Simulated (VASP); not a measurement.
**How U changes ZnCu2SnS4**

Aim: follow the moments and the gap of ZnCu2SnS4 as U grows. The start is a cell from a database of measured crystal structures.

Program: VASP 6.6.1. Level of theory: r2SCAN, spin-polarised from a ferromagnetic start; plane waves and PAW (Sn, Zn, Cu, S), in the first sound run; inputs show where later runs differ. Results are calculated unless marked as measured.

### Step 1. The structure

Symmetry: I-4, No. 82, tetragonal system. Conventional cell: a = 5.434 Å, b = 5.434 Å, c = 10.850 Å, α = 90.00°, β = 90.00°, γ = 90.00°. Sn has 4 S at 2.41 Å nearest. Nearest to Zn lie 4 S at 2.33 Å. Cu has 4 S at 2.33 Å nearest. Nearest to Cu lie 4 S at 2.33 Å. S has 1 Zn at 2.33 Å and 2 Cu at 2.33 Å and 1 Sn at 2.41 Å nearest. Farther neighbours and most contacts between anions are not listed.

### Step 2. Series over U, start order fm, U 0

U penalises partly filled orbitals; repeating the run over U shows how far moments and gap depend on it.

INCAR reads:

```
SYSTEM = ZnCu2SnS4
PREC = Normal
ENCUT = 360
EDIFF = 1E-06
NELM = 150
ISMEAR = 0
SIGMA = 0.05
LREAL = .FALSE.
ALGO = Normal
METAGGA = R2SCAN
LASPH = .TRUE.
NBANDS = 40
ISPIN = 2
MAGMOM = 0 0 0.6 0.6 0 0 0 0
LMAXMIX = 4
LORBIT = 11
LWAVE = .FALSE.
LCHARG = .FALSE.
AMIX = 0.2
BMIX = 1E-04
AMIX_MAG = 0.8
BMIX_MAG = 1E-04
NEDOS = 1200
```

POSCAR reads:

```
ZnCu2SnS4
1.0
   -2.7171000000      2.7171000000      5.4248000000
    2.7171000000     -2.7171000000      5.4248000000
    2.7171000000      2.7171000000     -5.4248000000
Sn Zn Cu S
1 1 2 4
Direct
    0.5000000000      0.5000000000      0.0000000000
    0.2500000000      0.7500000000      0.5000000000
    0.7500000000      0.2500000000      0.5000000000
    0.0000000000      0.0000000000      0.0000000000
    0.6279900000      0.6283900000      0.5128000000
    0.8848100000      0.3720100000      0.0004000000
    0.1155900000      0.1151900000      0.4872000000
    0.3716100000      0.8844100000      0.9996000000
```

KPOINTS reads:

```
Automatic mesh
0
Gamma
5 5 5
0 0 0
```

The projector-augmented-wave data sets are Sn, Zn, Cu and S (PBE family, release 64).

Command:

```
$ mpirun -np 1 vasp_std
```

Log:

```text
[banner, memory and clock lines left out]
running    1 mpi-ranks, on    1 nodes
 distrk:  each k-point on    1 cores,    1 groups
 distr:  one band on    1 cores,    1 groups

 POSCAR found type information on POSCAR SnZnCuS
 POSCAR found :  4 types and       8 ions
|                                                                             |
|               ----> ADVICE to this user running VASP <----                  |
|                                                                             |
|     You enforced a specific xc type in the INCAR file but a different       |
|     [... a line on the potential file left out ...]
|     I HOPE YOU KNOW WHAT YOU ARE DOING!                                     |
|                                                                             |

 LDA part: xc-table for (None), standard interpolation
 POSCAR, INCAR and KPOINTS ok, starting setup
 FFT: planning ... GRIDC
 FFT: planning ... GRID_SOFT
 FFT: planning ... GRID
 WAVECAR not read
 entering main loop
       N       E                     dE             d eps       ncg     rms          rms(c)
DAV:   1     0.410650964563E+03    0.41065E+03   -0.21399E+04  3360   0.134E+03
DAV:   2    -0.409110237745E+02   -0.45156E+03   -0.42860E+03  3480   0.349E+02
DAV:   3    -0.101095436192E+03   -0.60184E+02   -0.58756E+02  4584   0.145E+02
DAV:   4    -0.104377622160E+03   -0.32822E+01   -0.32638E+01  4856   0.356E+01
DAV:   5    -0.104488638496E+03   -0.11102E+00   -0.11093E+00  4728   0.568E+00    0.174E+01
DAV:   6    -0.923671707696E+02    0.12121E+02   -0.19088E+01  4416   0.705E+01    0.136E+01
DAV:   7    -0.919310559718E+02    0.43611E+00   -0.27997E+00  5280   0.277E+01    0.116E+01
DAV:   8    -0.919321266832E+02   -0.10707E-02   -0.14316E+00  5368   0.172E+01    0.741E+00
DAV:   9    -0.919356593296E+02   -0.35326E-02   -0.64904E-01  5440   0.145E+01    0.178E+00
DAV:  10    -0.919249050072E+02    0.10754E-01   -0.80894E-02  5008   0.237E+00    0.112E+00
DAV:  11    -0.919106511044E+02    0.14254E-01   -0.70039E-02  5528   0.539E+00    0.305E-01
DAV:  12    -0.919115923231E+02   -0.94122E-03   -0.15642E-02  4968   0.866E-01    0.126E-01
DAV:  13    -0.919116868042E+02   -0.94481E-04   -0.43883E-04  5368   0.244E-01    0.770E-02
DAV:  14    -0.919117607604E+02   -0.73956E-04   -0.58246E-05  5216   0.148E-01    0.460E-02
DAV:  15    -0.919118192423E+02   -0.58482E-04   -0.38375E-05  4712   0.700E-02    0.196E-02
DAV:  16    -0.919118257721E+02   -0.65298E-05   -0.16924E-05  5320   0.664E-02    0.127E-02
DAV:  17    -0.919118253800E+02    0.39205E-06   -0.19067E-06  2712   0.152E-02
   1 F= -.91911825E+02 E0= -.91911825E+02  d E =-.196324E-10  mag=     0.0000
```

The job ended after 2.7 min (1 MPI rank of Intel Xeon 6975P-C (Granite Rapids), shared host; peak memory 0.29 GiB).

Lines that name or quote the potential files are left out of all logs, and their timing lines are given in words.

Parts of OUTCAR (step 2):

```text
ion  position               nearest neighbor table
   1  0.500  0.500  0.000-   5 2.41   6 2.41   7 2.41   8 2.41
   2  0.250  0.750  0.500-   5 2.33   6 2.33   7 2.33   8 2.33
   3  0.750  0.250  0.500-   6 2.33   7 2.33   8 2.33   5 2.33
   4  0.000  0.000  0.000-   8 2.33   5 2.33   7 2.33   6 2.33
   5  0.628  0.628  0.513-   2 2.33   4 2.33   3 2.33   1 2.41
   6  0.885  0.372  0.000-   2 2.33   4 2.33   3 2.33   1 2.41
   7  0.116  0.115  0.487-   2 2.33   4 2.33   3 2.33   1 2.41
   8  0.372  0.884  1.000-   2 2.33   4 2.33   3 2.33   1 2.41

  LATTYP: Found a body centered tetragonal cell.
 ALAT       =     5.4342000000
 C/A-ratio  =     1.9965404291

 Subroutine GETGRP returns: Found  4 space group operations
 (whereof  4 operations were pure point group operations)

The static configuration has the point symmetry S_4 .

 Found     21 irreducible k-points:

   k-points           NKPTS =     21   k-points in BZ     NKDIM =     21   number of bands    NBANDS=     40

   dimension x,y,z NGX =    32 NGY =   32 NGZ =   32
   dimension x,y,z NGXF=    64 NGYF=   64 NGZF=   64

   ENCUT  =  360.0 eV  26.46 Ry    5.14 a.u.  10.28 10.28 10.28*2*pi/ulx,y,z

   NELECT =      62.0000    total number of electrons

 k-points in reciprocal lattice and weights: Automatic mesh
   0.00000000  0.00000000  0.00000000       0.008
   0.20000000  0.00000000  0.00000000       0.064
   0.40000000 -0.00000000  0.00000000       0.064
   0.20000000  0.20000000  0.00000000       0.064
   0.40000000  0.20000000  0.00000000       0.064
  -0.40000000 -0.20000000 -0.40000000       0.064
  -0.40000000  0.20000000 -0.00000000       0.064
   0.40000000 -0.20000000 -0.20000000       0.064
  -0.20000000  0.20000000  0.00000000       0.032
[...]
-0.40000000  0.40000000  0.40000000       0.032
  -0.40000000 -0.40000000  0.40000000       0.016

 average (electrostatic) potential at core
       1 -49.6741       2 -40.5541       3 -71.3321       4 -71.3586       5 -90.6245
       6 -90.6245       7 -90.6245       8 -90.6245

 E-fermi :   4.4828

 spin component 1
 k-point     1 :       0.0000    0.0000    0.0000
  band No.  band energies     occupation
    ...
     27       2.7855      1.00000
     28       2.9478      1.00000
     29       4.1973      1.00000
     30       4.1974      1.00000
     31       4.2813      1.00000
     32       4.9015      0.00000
     33       6.5327      0.00000
     34       7.4919      0.00000
     35       8.3547      0.00000
     36       8.3547      0.00000
    ...

 k-point     2 :       0.2000    0.0000    0.0000
  band No.  band energies     occupation
    ...
     27       2.9297      1.00000
     28       3.0242      1.00000
     29       3.6091      1.00000
     30       3.9155      1.00000
     31       4.1403      1.00000
     32       5.6723      0.00000
     33       7.1194      0.00000
     34       7.7014      0.00000
     35       8.0757      0.00000
     36       8.2078      0.00000
    ...

 k-point     3 :       0.4000   -0.0000    0.0000
  band No.  band energies     occupation
    ...
     27       3.0343      1.00000
     28       3.1426      1.00000
     29       3.3122      1.00000
     30       3.4363      1.00000
     31       3.8851      1.00000
     32       6.2252      0.00000
     33       7.7000      0.00000
     34       7.8192      0.00000
     35       8.4564      0.00000
     36       8.8334      0.00000
    ...

 k-point     4 :       0.2000    0.2000    0.0000
  band No.  band energies     occupation
    ...
     27       2.9510      1.00000
     28       3.0614      1.00000
     29       3.3487      1.00000
     30       3.9668      1.00000
     31       4.0080      1.00000
     32       5.7332      0.00000
     33       7.3580      0.00000
     34       7.4740      0.00000
     35       7.6603      0.00000
     36       8.4759      0.00000
    ...

 k-point     5 :       0.4000    0.2000    0.0000
  band No.  band energies     occupation
    ...
     27       3.0059      1.00000
     28       3.2403      1.00000
     29       3.3294      1.00000
     30       3.5955      1.00000
     31       3.8375      1.00000
     32       5.9416      0.00000
     33       7.4929      0.00000
     34       7.8399      0.00000
     35       8.3263      0.00000
     36       8.8067      0.00000
    ...

 k-point     6 :      -0.4000   -0.2000   -0.4000
  band No.  band energies     occupation
    ...
     27       3.0985      1.00000
     28       3.2410      1.00000
     29       3.3016      1.00000
     30       3.5995      1.00000
     31       3.8234      1.00000
     32       5.9399      0.00000
     33       7.4933      0.00000
     34       7.8384      0.00000
     35       8.3610      0.00000
     36       8.6877      0.00000
    ...

  Total       -0.4129736     -0.4129736     -0.5144498      0.0000109      0.0000000     -0.0000000
  in kB       -4.1302648     -4.1302648     -5.1451570      0.0001090      0.0000000     -0.0000000
  external PRESSURE =      -4.4685622 kB  Pullay stress =       0.0000000 kB

  energy-cutoff  :      360.00
  volume of cell :      160.20
      direct lattice vectors                 reciprocal lattice vectors
    -2.717100000  2.717100000  5.424800000     0.000000000  0.184019727  0.092169297
     2.717100000 -2.717100000  5.424800000     0.184019727  0.000000000  0.092169297
     2.717100000  2.717100000 -5.424800000     0.184019727  0.184019727  0.000000000

 POSITION                                       TOTAL-FORCE (eV/Angst)
 -----------------------------------------------------------------------------------
      0.00000      0.00000      5.42480         0.000000      0.000000     -0.000000
      2.71710      0.00000      2.71240         0.000000      0.000000     -0.000000
      0.00000      2.71710      2.71240         0.000000     -0.000000     -0.000000
      0.00000      0.00000      0.00000         0.000000      0.000000      0.000000
      1.39442      1.39224      4.03377         0.095661      0.422029     -0.139294
     -1.39224      1.39442      6.81583        -0.422029      0.095661      0.139294
      1.32268      1.32486     -1.39103        -0.095661     -0.422029     -0.139294
      4.10934      1.32268      1.39103         0.422029     -0.095661      0.139294
 -----------------------------------------------------------------------------------
    total drift:                                0.003459      0.003456      0.001305

  FREE ENERGIE OF THE ION-ELECTRON SYSTEM (eV)
  ---------------------------------------------------
  free  energy   TOTEN  =       -91.9118253800 eV

  energy  without entropy=      -91.9118253800  energy(sigma->0) =      -91.91182538

 total charge
# of ion       s       p       d       tot
------------------------------------------
    1        1.271   1.670   0.363   3.304
    2        0.511   0.481   9.814  10.806
    3        0.350   0.355   9.295  10.000
    4        0.350   0.356   9.293   9.999
    5        1.315   2.413   0.000   3.728
    6        1.315   2.413   0.000   3.728
    7        1.315   2.413   0.000   3.728
    8        1.315   2.413   0.000   3.728
--------------------------------------------------
tot          7.741  12.516  28.765  49.022

 magnetization (x)
# of ion       s       p       d       tot
------------------------------------------
    1        0.000  -0.000  -0.000   0.000
    2        0.000  -0.000   0.000  -0.000
    3       -0.000  -0.000  -0.000  -0.000
    4       -0.000  -0.000  -0.000  -0.000
    5        0.000   0.000   0.000   0.000
    6        0.000   0.000   0.000   0.000
    7        0.000   0.000   0.000   0.000
    8        0.000   0.000   0.000   0.000
--------------------------------------------------
tot          0.000   0.000  -0.000   0.000

[... 6 further parts left out ...]
```

The gap is read on the k-mesh alone, so it is an upper bound where the band edges lie off the mesh. The PAW data sets were made with PBE, which is usual practice but a small mismatch for other functionals. The data set Sn keeps the semicore shell frozen, which is cheaper and a little less accurate.

Numbers from this step:

```
electronic cycles                               : 17
electrons                                       : 62
free energy (TOTEN)                             : -91.9118 eV
Fermi energy                                    : 4.483 eV
labelled metallic, from the levels on this mesh : no
gap on the k-mesh                               : 0.6202 eV
least direct gap on the k-mesh                  : 0.6202 eV
```

The spin moment in the PAW sphere vanishes on all atoms.

Force by atom:

| atom | x (eV/Å) | y (eV/Å) | z (eV/Å) | size |
| --- | --- | --- | --- | --- |
| Sn1 | 0.000 | 0.000 | 0.000 | 0.000 |
| Zn2 | 0.000 | 0.000 | 0.000 | 0.000 |
| Cu3 | 0.000 | 0.000 | 0.000 | 0.000 |
| Cu4 | 0.000 | 0.000 | 0.000 | 0.000 |
| S5 | 0.096 | 0.422 | -0.139 | 0.455 |
| S6 | -0.422 | 0.096 | 0.139 | 0.455 |
| S7 | -0.096 | -0.422 | -0.139 | 0.455 |
| S8 | 0.422 | -0.096 | 0.139 | 0.455 |

Energy at zero smearing: -91.91183 eV.

### Step 3. Series over U, start order AFM, U 0

This step: r2SCAN, spin-polarised from an antiferromagnetic start; plane waves and PAW (Sn, Zn, Cu, S) (VASP 6.6.1).

INCAR, as its differences from that of step 2:

```diff
@@ -13,3 +13,3 @@
 ISPIN = 2
-MAGMOM = 0 0 0.6 0.6 0 0 0 0
+MAGMOM = 0 0 0.6 -0.6 0 0 0 0
 LMAXMIX = 4
```

POSCAR is that of step 2.

KPOINTS is that of step 2.

Command:

```
$ mpirun -np 1 vasp_std
```

Log:

```text
[banner, memory and clock lines left out]
running    1 mpi-ranks, on    1 nodes
 distrk:  each k-point on    1 cores,    1 groups
 distr:  one band on    1 cores,    1 groups

 POSCAR found type information on POSCAR SnZnCuS
 POSCAR found :  4 types and       8 ions
 [... a notice as in an earlier step ...]

 LDA part: xc-table for (None), standard interpolation
 POSCAR, INCAR and KPOINTS ok, starting setup
 FFT: planning ... GRIDC
 FFT: planning ... GRID_SOFT
 FFT: planning ... GRID
 WAVECAR not read
 entering main loop
       N       E                     dE             d eps       ncg     rms          rms(c)
DAV:   1     0.410805171678E+03    0.41081E+03   -0.21615E+04  3360   0.135E+03
DAV:   2    -0.415346071380E+02   -0.45234E+03   -0.42877E+03  3512   0.349E+02
DAV:   3    -0.100997584260E+03   -0.59463E+02   -0.58017E+02  4560   0.144E+02
DAV:   4    -0.104374384893E+03   -0.33768E+01   -0.33597E+01  4808   0.358E+01
DAV:   5    -0.104495394086E+03   -0.12101E+00   -0.12092E+00  4792   0.589E+00    0.173E+01
DAV:   6    -0.923700418823E+02    0.12125E+02   -0.20214E+01  4400   0.713E+01    0.136E+01
DAV:   7    -0.919307858900E+02    0.43926E+00   -0.28298E+00  5184   0.282E+01    0.116E+01
DAV:   8    -0.919337552329E+02   -0.29693E-02   -0.15066E+00  5376   0.184E+01    0.743E+00
DAV:   9    -0.919347040609E+02   -0.94883E-03   -0.67124E-01  5448   0.147E+01    0.184E+00
DAV:  10    -0.919252618845E+02    0.94422E-02   -0.88215E-02  5064   0.374E+00    0.114E+00
DAV:  11    -0.919107884329E+02    0.14473E-01   -0.61528E-02  5384   0.517E+00    0.302E-01
DAV:  12    -0.919115777014E+02   -0.78927E-03   -0.16968E-02  4320   0.627E-01    0.138E-01
DAV:  13    -0.919116989158E+02   -0.12121E-03   -0.76417E-04  5360   0.282E-01    0.713E-02
DAV:  14    -0.919117740868E+02   -0.75171E-04   -0.59313E-05  4992   0.789E-02    0.391E-02
DAV:  15    -0.919118184161E+02   -0.44329E-04   -0.25989E-05  4664   0.566E-02    0.195E-02
DAV:  16    -0.919118275742E+02   -0.91581E-05   -0.18122E-05  5368   0.682E-02    0.108E-02
DAV:  17    -0.919118256920E+02    0.18822E-05   -0.44096E-06  3312   0.400E-02    0.462E-03
DAV:  18    -0.919118249758E+02    0.71622E-06   -0.97005E-07  2640   0.157E-02
   1 F= -.91911825E+02 E0= -.91911825E+02  d E =-.180699E-10  mag=    -0.0000
```

Run time: 2.8 min. Hardware: 1 MPI rank; peak memory 0.29 GiB.

OUTCAR, selected parts (step 3):

```text
The static configuration has the point symmetry S_4 .

 Found     21 irreducible k-points:

   NELECT =      62.0000    total number of electrons

 E-fermi :   4.4828

 spin component 1
 k-point     1 :       0.0000    0.0000    0.0000
  band No.  band energies     occupation
    ...
     27       2.7846      1.00000
     28       2.9469      1.00000
     29       4.1967      1.00000
     30       4.1969      1.00000
     31       4.2807      1.00000
     32       4.9014      0.00000
     33       6.5326      0.00000
     34       7.4918      0.00000
     35       8.3546      0.00000
     36       8.3547      0.00000
    ...

 k-point     2 :       0.2000    0.0000    0.0000
  band No.  band energies     occupation
    ...
     27       2.9288      1.00000
     28       3.0233      1.00000
     29       3.6084      1.00000
     30       3.9149      1.00000
     31       4.1397      1.00000
     32       5.6722      0.00000
     33       7.1193      0.00000
     34       7.7013      0.00000
     35       8.0757      0.00000
     36       8.2077      0.00000
    ...

 k-point     3 :       0.4000   -0.0000    0.0000
  band No.  band energies     occupation
    ...
     27       3.0335      1.00000
     28       3.1418      1.00000
     29       3.3113      1.00000
     30       3.4355      1.00000
     31       3.8844      1.00000
     32       6.2251      0.00000
     33       7.7000      0.00000
     34       7.8191      0.00000
     35       8.4563      0.00000
     36       8.8333      0.00000
    ...

 k-point     4 :       0.2000    0.2000    0.0000
  band No.  band energies     occupation
    ...
     27       2.9502      1.00000
     28       3.0606      1.00000
     29       3.3479      1.00000
     30       3.9661      1.00000
     31       4.0073      1.00000
     32       5.7331      0.00000
     33       7.3580      0.00000
     34       7.4739      0.00000
     35       7.6603      0.00000
     36       8.4759      0.00000
    ...

  Total       -0.3347319     -0.3347319     -0.4365413      0.0000108      0.0000000      0.0000000
  in kB       -3.3477480     -3.3477480     -4.3659722      0.0001085      0.0000000      0.0000000
  external PRESSURE =      -3.6871561 kB  Pullay stress =       0.0000000 kB

 POSITION                                       TOTAL-FORCE (eV/Angst)
 -----------------------------------------------------------------------------------
      0.00000      0.00000      5.42480         0.000000     -0.000000     -0.000000
      2.71710      0.00000      2.71240         0.000000     -0.000000     -0.000000
      0.00000      2.71710      2.71240         0.000000     -0.000000     -0.000000
      0.00000      0.00000      0.00000         0.000000     -0.000000     -0.000000
      1.39442      1.39224      4.03377         0.096272      0.422296     -0.140127
     -1.39224      1.39442      6.81583        -0.422296      0.096272      0.140127
      1.32268      1.32486     -1.39103        -0.096272     -0.422296     -0.140127
      4.10934      1.32268      1.39103         0.422296     -0.096272      0.140127
 -----------------------------------------------------------------------------------
    total drift:                                0.003459      0.003456      0.001306

  FREE ENERGIE OF THE ION-ELECTRON SYSTEM (eV)
  ---------------------------------------------------
  free  energy   TOTEN  =       -91.9118249758 eV

  energy  without entropy=      -91.9118249758  energy(sigma->0) =      -91.91182498

 total charge
# of ion       s       p       d       tot
------------------------------------------
    1        1.271   1.670   0.363   3.304
    2        0.511   0.481   9.814  10.806
    3        0.350   0.355   9.295  10.000
    4        0.350   0.356   9.294  10.000
    5        1.315   2.413   0.000   3.728
    6        1.315   2.413   0.000   3.728
    7        1.315   2.413   0.000   3.728
    8        1.315   2.413   0.000   3.728
--------------------------------------------------
tot          7.741  12.516  28.765  49.022

 magnetization (x)
# of ion       s       p       d       tot
------------------------------------------
    1        0.000  -0.000  -0.000  -0.000
    2       -0.000  -0.000   0.000  -0.000
    3        0.000  -0.000  -0.000  -0.000
    4        0.000  -0.000   0.000   0.000
    5        0.000   0.000   0.000   0.000
    6        0.000   0.000   0.000   0.000
    7        0.000   0.000   0.000   0.000
    8        0.000   0.000   0.000   0.000
--------------------------------------------------
tot          0.000   0.000   0.000   0.000

[... 8 parts as in an earlier step ...]

[... 4 further parts left out ...]
```

Numbers from this step:

- electronic cycles: 18
- gap on the k-mesh: 0.6207 eV
- least direct gap on the k-mesh: 0.6207 eV

Force by atom:

| atom | x (eV/Å) | y (eV/Å) | z (eV/Å) | size |
| --- | --- | --- | --- | --- |
| Sn1 | 0.000 | 0.000 | 0.000 | 0.000 |
| Zn2 | 0.000 | 0.000 | 0.000 | 0.000 |
| Cu3 | 0.000 | 0.000 | 0.000 | 0.000 |
| Cu4 | 0.000 | 0.000 | 0.000 | 0.000 |
| S5 | 0.096 | 0.422 | -0.140 | 0.455 |
| S6 | -0.422 | 0.096 | 0.140 | 0.455 |
| S7 | -0.096 | -0.422 | -0.140 | 0.455 |
| S8 | 0.422 | -0.096 | 0.140 | 0.455 |

Energy at zero smearing: -91.91182 eV.

The run ends at a pressure of -0.37 GPa, with forces up to 0.46 eV/Å.

[end of part 1 of 3]

[Lines on the potential files, build, host, timing and source positions are cut from VASP's logs without a mark.]

[Logs are printed without paths, hosts, clocks, repeated set-up lines and the standing remarks that a program may print on its own settings, such as how far it seeks lower states.]

[Hosts, paths, dates, database ids (printed as entryN), source tags and the programs' standing remarks are cut or masked in the printed files.]

[In band tables of VASP the shares of atoms and orbitals are scaled to a sum of 1 inside the atoms' spheres.]

[Runs that stopped without an error message from VASP are left out.]
